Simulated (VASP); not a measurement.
Set up this calculation in VASP 6.6.1, as the native input.

* Task: single point
* Functional: PBE
* Dispersion: D3(BJ)
* Potentials or basis: VASP PAW PBE potentials, release 64 (W_sv, Te)
* Cutoff: 520 eV
* k mesh: 6 × 6 × 1
* Occupations: gaussian, width 0.1 eV
* Spin: no spin polarisation
* Dipole correction: yes
* Further INCAR settings: ALGO = Normal; EDIFF = 1e-07; NBANDS = 20

The structure of Te2W lies in POSCAR:

```
Te2W
1.0
    3.8739627200      0.0000000000      0.0000000000
   -1.9369813600      3.3549501288      0.0000000000
    0.0000000000      0.0000000000     32.0000000000
W Te
1 2
Direct
    0.0000000000      0.0000000000      0.5000000000
    0.3333333333      0.6666666667      0.5568275098
    0.3333333333      0.6666666667      0.4431724902
```

The cell was built by a generator and needn't be a form met in nature.

These files were run (other wordings do the same):

INCAR

```
SYSTEM = Te2W
PREC = Accurate
ENCUT = 520
EDIFF = 1E-7
ISMEAR = 0
SIGMA = 0.1
LREAL = .False.
LASPH = .True.
NELM = 100
ALGO = Normal
ISIF = 2
LWAVE = .False.
LCHARG = .True.
LDIPOL = .True.
IDIPOL = 3
DIPOL = 0.5 0.5 0.500
GGA = PE
IVDW = 12
LELF = .True.
LVHAR = .True.
LVACPOTAV = .True.
NBANDS = 20
```

KPOINTS

```
regular mesh
0
Gamma
  6 6 1
  0 0 0
```

Potentials or basis: VASP PAW PBE potentials, release 64 (W_sv, Te).

Run with:

```sh
$ cat potpaw_PBE.64/W_sv/POTCAR potpaw_PBE.64/Te/POTCAR > POTCAR
$ mpirun -np 1 vasp_std > vasp.out
```

Results of the run:

```json
{
  "Largest force": "1.432 eV/Å",
  "Band gap on the k mesh": "0.59 eV, direct",
  "Dispersion energy per atom": "-0.352 eV",
  "Ionisation potential of the upper face": "4.88 eV"
}
```

Caveat: spin-orbit coupling is left out, which moves the levels of the heavy elements.

It took 110 s on 1 thread of Intel(R) Xeon(R) 6975P-C (Granite Rapids), with other jobs on the host, peak memory 0.51 GiB.
